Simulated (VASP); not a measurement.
# BaTiO3: structure and properties in VASP, part 3 of 6

What structure does BaTiO3 take at this level, and what are its properties? The start is a cell from a database of measured crystal structures.

VASP 6.6.1; AM05; plane waves and PAW (Ba_sv, Ti_sv, O).

So far, gap on the k-mesh (eV): step 2 (full relaxation (AM05)) 2.42. The relaxed cell has a = 5.674, c = 6.986 Å (conventional setting).

## Step 5: Bands along the symmetry lines (AM05)

The mesh alone shows little of the dispersion and can miss band extrema, so KPOINTS_OPT adds a path through the symmetry points after the self-consistent cycle.

Contents of INCAR:

```
SYSTEM = BaTiO3
PREC = Accurate
ENCUT = 520
EDIFF = 1E-06
NELM = 100
ISMEAR = 0
SIGMA = 0.05
LREAL = .FALSE.
ALGO = Normal
GGA = AM
NBANDS = 35
LASPH = .TRUE.
LORBIT = 11
LWAVE = .FALSE.
LCHARG = .FALSE.
KPAR = 4
```

Contents of POSCAR:

```
BaTiO3
1.0
    2.8370144333      1.6379510467      2.3287586525
   -2.8370144333      1.6379510467      2.3287586525
    0.0000000000     -3.2759020935      2.3287586525
Ba Ti O
1 1 3
Direct
    0.9967691348      0.9967691348      0.9967691348
    0.4832457375      0.4832457375      0.4832457375
    0.5100358558      0.5100358558      0.0191134162
    0.0191134162      0.5100358558      0.5100358558
    0.5100358558      0.0191134162      0.5100358558
```

Contents of KPOINTS:

```
Automatic mesh
0
Gamma
6 6 6
0 0 0
```

Contents of KPOINTS_OPT:

```
Line mode
16
Line-mode
Reciprocal
  0.00000000   0.00000000   0.00000000 GAMMA
  0.50000000   0.00000000   0.00000000 L

  0.50000000   0.00000000   0.00000000 L
  0.50000000   0.49647499  -0.49647499 B1

  0.50352501   0.50000000   0.49647499 B
  0.50000000   0.50000000   0.50000000 Z

  0.50000000   0.50000000   0.50000000 Z
  0.00000000   0.00000000   0.00000000 GAMMA

  0.00000000   0.00000000   0.00000000 GAMMA
  0.49823750   0.00000000  -0.49823750 X

  0.50176250   0.49823750   0.00000000 Q
  0.50000000   0.50000000   0.00000000 F

  0.50000000   0.50000000   0.00000000 F
  0.50176250   0.50176250   0.49647499 P1

  0.50176250   0.50176250   0.49647499 P1
  0.50000000   0.50000000   0.50000000 Z

  0.50000000   0.00000000   0.00000000 L
  0.50352501   0.49823750   0.49823750 P
```

PAW data sets: Ba_sv, Ti_sv and O (PBE family, release 64).

Launch:

```bash
$ mpirun -np 4 vasp_std
```

What it wrote:

```text
[... set-up lines as in an earlier step ...]
 entering main loop
       N       E                     dE             d eps       ncg     rms          rms(c)
DAV:   1     0.404075039146E+03    0.40408E+03   -0.19961E+04  2240   0.124E+03
DAV:   2    -0.892801794584E+01   -0.41300E+03   -0.38313E+03  2449   0.356E+02
DAV:   3    -0.487820706374E+02   -0.39854E+02   -0.39234E+02  3131   0.110E+02
DAV:   4    -0.505597228403E+02   -0.17777E+01   -0.17694E+01  3241   0.191E+01
DAV:   5    -0.505999310400E+02   -0.40208E-01   -0.40185E-01  3018   0.245E+00    0.234E+01
DAV:   6    -0.414007737119E+02    0.91992E+01   -0.27621E+01  2865   0.534E+01    0.102E+01
DAV:   7    -0.409773707959E+02    0.42340E+00   -0.64264E+00  2633   0.191E+01    0.741E+00
DAV:   8    -0.408000465263E+02    0.17732E+00   -0.75525E-01  2768   0.768E+00    0.264E+00
DAV:   9    -0.408674971275E+02   -0.67451E-01   -0.22411E-01  3218   0.314E+00    0.229E+00
DAV:  10    -0.408174833372E+02    0.50014E-01   -0.31620E-01  2501   0.506E+00    0.697E-01
DAV:  11    -0.408088854338E+02    0.85979E-02   -0.19420E-02  2819   0.118E+00    0.153E-01
DAV:  12    -0.408085161126E+02    0.36932E-03   -0.14476E-03  2889   0.303E-01    0.409E-02
DAV:  13    -0.408085686520E+02   -0.52539E-04   -0.23701E-04  2808   0.825E-02    0.327E-02
DAV:  14    -0.408085658951E+02    0.27569E-05   -0.92188E-05  3329   0.816E-02    0.222E-02
DAV:  15    -0.408085608406E+02    0.50545E-05   -0.17682E-05  2823   0.361E-02    0.200E-03
DAV:  16    -0.408085608668E+02   -0.26145E-07   -0.73384E-07  1942   0.505E-03
   1 F= -.40808561E+02 E0= -.40808561E+02  d E =-.210010E-21
 Start KPOINTS_OPT (optional k-point list driver)
k-point batch [1-32\144]
       N       E                     dE             ncg
DAV:   1     0.753659284193E+03   -0.25971E+05     2240
DAV:   2    -0.115948589555E+05   -0.12349E+05     2403
DAV:   3    -0.128457324818E+05   -0.12509E+04     3228
DAV:   4    -0.128991872728E+05   -0.53455E+02     3168
DAV:   5    -0.129003096731E+05   -0.11224E+01     2752
DAV:   6    -0.129003331639E+05   -0.23491E-01     2744
DAV:   7    -0.129003339622E+05   -0.79830E-03     2762
DAV:   8    -0.129003339949E+05   -0.32739E-04     2389
DAV:   9    -0.129003339966E+05   -0.16752E-05     2122
DAV:  10    -0.129003339967E+05   -0.87322E-07     1781
[...]
k-point batch [129-144\144]
       N       E                     dE             ncg
DAV:   1     0.253493761425E+05   -0.19422E+05     1120
DAV:   2     0.191330895680E+05   -0.62163E+04     1201
DAV:   3     0.184782344751E+05   -0.65486E+03     1659
DAV:   4     0.184486946494E+05   -0.29540E+02     1544
DAV:   5     0.184480763491E+05   -0.61830E+00     1351
DAV:   6     0.184480601508E+05   -0.16198E-01     1372
DAV:   7     0.184480595690E+05   -0.58180E-03     1397
DAV:   8     0.184480595474E+05   -0.21617E-04     1204
DAV:   9     0.184480595465E+05   -0.94256E-06     1061
```

It took 41 s on 4 MPI ranks of AMD EPYC 9R14 (Zen 4), shared host; peak memory 0.93 GiB; 2.7 min of CPU time.

From OUTCAR (step 5):

```text
   k-points           NKPTS =     32   k-points in BZ     NKDIM =     32   number of bands    NBANDS=     35

   NELECT =      40.0000    total number of electrons

 E-fermi :   3.9069

 k-point     1 :       0.0000    0.0000    0.0000
  band No.  band energies     occupation
    ...
     16       2.2389      2.00000
     17       2.5331      2.00000
     18       2.9841      2.00000
     19       3.1353      2.00000
     20       3.1353      2.00000
     21       6.0068      0.00000
     22       6.0068      0.00000
     23       6.1715      0.00000
     24       8.1139      0.00000
     25       8.1139      0.00000
    ...

  Total        0.0059309      0.0059309      0.0050632      0.0000000     -0.0000000      0.0000000
  in kB        0.1463497      0.1463497      0.1249383      0.0000000     -0.0000000      0.0000000
  external PRESSURE =       0.1392126 kB  Pullay stress =       0.0000000 kB

 POSITION                                       TOTAL-FORCE (eV/Angst)
 -----------------------------------------------------------------------------------
      0.00000     -0.00000      6.96370         0.000000     -0.000000      0.005371
      0.00000     -0.00000      3.37609         0.000000      0.000000     -0.001131
      0.00000      1.60821      2.42001         0.000000     -0.000913     -0.001413
     -1.39275     -0.80411      2.42001         0.000791      0.000457     -0.001413
      1.39275     -0.80411      2.42001        -0.000791      0.000457     -0.001413
 -----------------------------------------------------------------------------------
    total drift:                               -0.000000      0.000002     -0.000152

  FREE ENERGIE OF THE ION-ELECTRON SYSTEM (eV)
  ---------------------------------------------------
  free  energy   TOTEN  =       -40.8085608668 eV

  energy  without entropy=      -40.8085608668  energy(sigma->0) =      -40.80856087

[... 8 parts as in an earlier step ...]

[... 8 further parts left out ...]
```

This step gave:

```
bands                             : 35
Fermi energy                      : 3.907 eV
pressure                          : 0.01392 GPa
least gap on mesh and path        : 2.419 eV
least direct gap on mesh and path : 2.829 eV
conduction bottom at k            : 0.03322, 0, -0.03322
least direct gap at k             : 0.06643, 0, -0.06643
```

The electronic bands at the labelled points (eV, zero at the valence-band top; v1 is the highest filled band, c1 the lowest empty one):

```
          point     v4     v3     v2     v1    c1    c2    c3    c4
              Γ  -1.05  -0.60  -0.45  -0.45  2.42  2.42  2.58  4.53
0.53 of the way  -1.46  -1.30  -0.73  -0.68  2.52  3.14  3.24  4.52
              L  -1.71  -1.61  -1.00  -0.85  2.59  3.76  3.88  4.48
0.53 of the way  -2.18  -0.78  -0.56  -0.45  3.58  3.97  4.09  6.27
             B1  -2.35  -0.03  -0.03   0.00  4.28  4.45  4.45  6.51
      jump to B  -2.35  -0.03  -0.03   0.00  4.28  4.45  4.45  6.51
0.47 of the way  -2.35  -0.03  -0.03   0.00  4.28  4.45  4.45  6.51
              Z  -2.35  -0.03  -0.03   0.00  4.28  4.45  4.45  6.51
0.47 of the way  -2.39  -0.75  -0.75  -0.50  3.60  3.62  3.62  6.35
              Γ  -1.05  -0.60  -0.45  -0.45  2.42  2.42  2.58  4.53
0.47 of the way  -1.61  -1.09  -0.83  -0.52  2.89  3.15  3.33  4.93
              X  -1.61  -0.91  -0.85  -0.09  3.85  3.85  4.17  5.03
      jump to Q  -1.61  -0.91  -0.85  -0.09  3.85  3.85  4.17  5.03
0.47 of the way  -1.61  -0.91  -0.85  -0.09  3.85  3.85  4.17  5.03
              F  -1.61  -0.91  -0.85  -0.09  3.85  3.85  4.17  5.03
0.47 of the way  -2.37  -0.58  -0.56  -0.06  3.98  4.09  4.28  6.11
             P1  -2.35  -0.03  -0.03   0.00  4.28  4.45  4.45  6.51
0.53 of the way  -2.35  -0.03  -0.03   0.00  4.28  4.45  4.45  6.51
              Z  -2.35  -0.03  -0.03   0.00  4.28  4.45  4.45  6.51
      jump to L  -1.71  -1.61  -1.00  -0.85  2.59  3.76  3.88  4.48
0.53 of the way  -2.26  -0.88  -0.55  -0.44  3.69  3.98  4.06  6.24
              P  -2.35  -0.03  -0.03   0.00  4.28  4.45  4.45  6.51
```

Of the projections kept (Ba, Ti, O), the largest for each band there; the rest of the weight can lie on other orbitals:

```
point      v4      v3      v2      v1       c1       c2       c3       c4
    Γ  O 1.00  O 0.78  O 0.85  O 0.85  Ti 0.87  Ti 0.87  Ti 0.80  Ti 0.91
    L  O 0.80  O 0.83  O 0.82  O 0.88  Ti 0.90  Ti 0.81  Ti 0.81  Ti 0.91
   B1  O 0.59  O 1.00  O 1.00  O 1.00  Ti 0.82  Ti 0.82  Ti 0.82  Ba 0.64
    B  O 0.59  O 1.00  O 1.00  O 1.00  Ti 0.82  Ti 0.82  Ti 0.82  Ba 0.64
    Z  O 0.59  O 1.00  O 1.00  O 1.00  Ti 0.82  Ti 0.82  Ti 0.82  Ba 0.64
    Γ  O 1.00  O 0.78  O 0.85  O 0.85  Ti 0.87  Ti 0.87  Ti 0.80  Ti 0.91
```

The path finds the gap of the mesh within 0.02 eV, so the mesh comes close to both band edges.

## Step 6: Density of states (AM05)

Here the states are counted by energy and projected on the atoms. The mesh is finer than in the run before.

Edit INCAR of step 5 so:

```diff
@@ -5,3 +5,3 @@
 NELM = 100
-ISMEAR = 0
+ISMEAR = -5
 SIGMA = 0.05
@@ -16 +16,2 @@
 KPAR = 4
+NEDOS = 2001
```

POSCAR is that of step 5.

Contents of KPOINTS:

```
Automatic mesh
0
Gamma
8 8 8
0 0 0
```

Launch:

```bash
$ mpirun -np 4 vasp_std
```

What it wrote:

```text
[... set-up lines as in an earlier step ...]
 entering main loop
       N       E                     dE             d eps       ncg     rms          rms(c)
DAV:   1     0.405066371330E+03    0.40507E+03   -0.19883E+04  4550   0.124E+03
DAV:   2    -0.797560791294E+01   -0.41304E+03   -0.38384E+03  4919   0.354E+02
DAV:   3    -0.487041161369E+02   -0.40729E+02   -0.40080E+02  6375   0.111E+02
DAV:   4    -0.505621098348E+02   -0.18580E+01   -0.18495E+01  6658   0.195E+01
DAV:   5    -0.505997815077E+02   -0.37672E-01   -0.37648E-01  5944   0.244E+00    0.234E+01
DAV:   6    -0.414071059638E+02    0.91927E+01   -0.27946E+01  5894   0.534E+01    0.102E+01
DAV:   7    -0.409770278591E+02    0.43008E+00   -0.63904E+00  5307   0.191E+01    0.741E+00
DAV:   8    -0.408012976915E+02    0.17573E+00   -0.76900E-01  5647   0.779E+00    0.260E+00
DAV:   9    -0.408675373276E+02   -0.66240E-01   -0.21666E-01  6485   0.306E+00    0.230E+00
DAV:  10    -0.408168452452E+02    0.50692E-01   -0.31275E-01  5026   0.504E+00    0.671E-01
DAV:  11    -0.408086301053E+02    0.82151E-02   -0.19553E-02  5799   0.120E+00    0.131E-01
DAV:  12    -0.408084083094E+02    0.22180E-03   -0.12322E-03  5769   0.270E-01    0.385E-02
DAV:  13    -0.408084596404E+02   -0.51331E-04   -0.19311E-04  5682   0.747E-02    0.296E-02
DAV:  14    -0.408084582613E+02    0.13791E-05   -0.90807E-05  6899   0.809E-02    0.233E-02
DAV:  15    -0.408084526939E+02    0.55675E-05   -0.18888E-05  5845   0.378E-02    0.186E-03
DAV:  16    -0.408084527295E+02   -0.35674E-07   -0.73805E-07  3843   0.503E-03
   1 F= -.40808453E+02 E0= -.40808453E+02  d E =0.000000E+00
```

It took 27 s on 4 MPI ranks; peak memory 0.96 GiB.

OUTCAR, selected parts (step 6):

```text
   k-points           NKPTS =     65   k-points in BZ     NKDIM =     65   number of bands    NBANDS=     35

   NELECT =      40.0000    total number of electrons

 E-fermi :   3.6163

 k-point     1 :       0.0000    0.0000    0.0000
  band No.  band energies     occupation
    ...
     16       2.2390      2.00000
     17       2.5332      2.00000
     18       2.9842      2.00000
     19       3.1354      2.00000
     20       3.1354      2.00000
     21       6.0067      0.00000
     22       6.0067      0.00000
     23       6.1714      0.00000
     24       8.1138      0.00000
     25       8.1138      0.00000
    ...

  Total        0.0052830      0.0052830      0.0051281      0.0000000     -0.0000000      0.0000000
  in kB        0.1303635      0.1303635      0.1265400      0.0000000     -0.0000000      0.0000000
  external PRESSURE =       0.1290890 kB  Pullay stress =       0.0000000 kB

 POSITION                                       TOTAL-FORCE (eV/Angst)
 -----------------------------------------------------------------------------------
      0.00000     -0.00000      6.96370        -0.000000     -0.000000      0.005435
      0.00000     -0.00000      3.37609        -0.000000      0.000000     -0.000731
      0.00000      1.60821      2.42001        -0.000000     -0.001297     -0.001568
     -1.39275     -0.80411      2.42001         0.001123      0.000648     -0.001568
      1.39275     -0.80411      2.42001        -0.001123      0.000648     -0.001568
 -----------------------------------------------------------------------------------
    total drift:                               -0.000000      0.000002     -0.000117

  FREE ENERGIE OF THE ION-ELECTRON SYSTEM (eV)
  ---------------------------------------------------
  free  energy   TOTEN  =       -40.8084527295 eV

  energy  without entropy=      -40.8084527295  energy(sigma->0) =      -40.80845273

[... 7 parts as in an earlier step ...]

[... 9 further parts left out ...]
```

This step gave:

| Quantity | Value |
| --- | --- |
| irreducible k points | 65 |
| Fermi energy | 3.616 eV |
| pressure | 0.01291 GPa |
| conduction bottom at k | 0, 0, 0 |
| least direct gap at k | 0, 0, 0 |
| least direct gap on the k-mesh | 2.871 eV |

The density of states has structure finer than the step of the table below, so its rows give means over 1 eV, whole bins alone (the curve runs from -12.0 to 7.07 eV). Peaks (eV: height): total -9.9: 14.0, -9.7: 10.7, -2.6: 9.16, -2.4: 9.93; O p -2.6: 4.76, -2.4: 4.87, -0.9: 5.29, -0.5: 5.12; Ti d -2.4: 1.12, 3.8: 5.35, 5.0: 1.63; Ba p -9.9: 12.1, -9.7: 9.48; Ba d -2.6: 0.280, -0.9: 0.122.

States under -12.0 eV and over 7.1 eV are left out. Table of density of states by energy, zero at the valence-band top; means over each step; 7 of 8 lines; values in states/eV/cell:

```
energy (eV)   total      O p     Ti d     Ba p     Ba d     Ti p     Ti s
        -11  0.0978  0.00324   6.3e-4   0.0783   5.2e-5   3.6e-5   4.0e-7
        -10    5.91   0.0919   0.0178     5.09  0.00251  0.00315  0.00110
         -9  6.8e-4        0        0        0        0        0        0
         -8       0        0        0        0        0        0        0
         -7       0        0        0        0        0        0        0
         -6       0        0        0        0        0        0        0
         -5       0        0        0        0        0        0        0
         -4    2.13     1.06    0.341   0.0124   0.0221   0.0295    0.107
         -3    5.15     2.62    0.733    0.116    0.101    0.151   0.0348
         -2    4.51     2.41    0.421    0.169   0.0988   0.0912   0.0253
         -1    4.95     3.25    0.156    0.101   0.0731   0.0348   0.0107
          0    1.27    0.905  0.00992   0.0106   0.0147  0.00236   2.6e-4
          1       0        0        0        0        0        0        0
          2  0.0282  0.00226   0.0201   1.5e-5   7.4e-4   5.0e-5   6.7e-6
          3    2.29    0.239     1.68  0.00225   0.0320  0.00370  0.00189
          4    3.69    0.484     2.75  0.00765   0.0474  0.00421  0.00189
          5    1.45    0.125     1.06   4.4e-4   0.0330   0.0247   0.0117
          6    1.69    0.220    0.831  0.00242    0.246   0.0326   0.0142
```

The gap on this mesh is 2.42 eV. In the top eV of the valence band the largest shares in the PAW spheres are O p 68 %. The rest lies in smaller channels or between the spheres.

[end of part 3 of 6]

[Lines on the potential files, build, host, timing and source positions are cut from VASP's logs without a mark.]

[Logs are printed without paths, hosts, clocks, repeated set-up lines and the standing remarks that a program may print on its own settings, such as how far it seeks lower states.]

[Hosts, paths, dates, database ids (printed as entryN), source tags and the programs' standing remarks are cut or masked in the printed files.]

[A measured line is paired with the nearest computed mode of its activity, which favours agreement.]

[In band tables of VASP the shares of atoms and orbitals are scaled to a sum of 1 inside the atoms' spheres.]
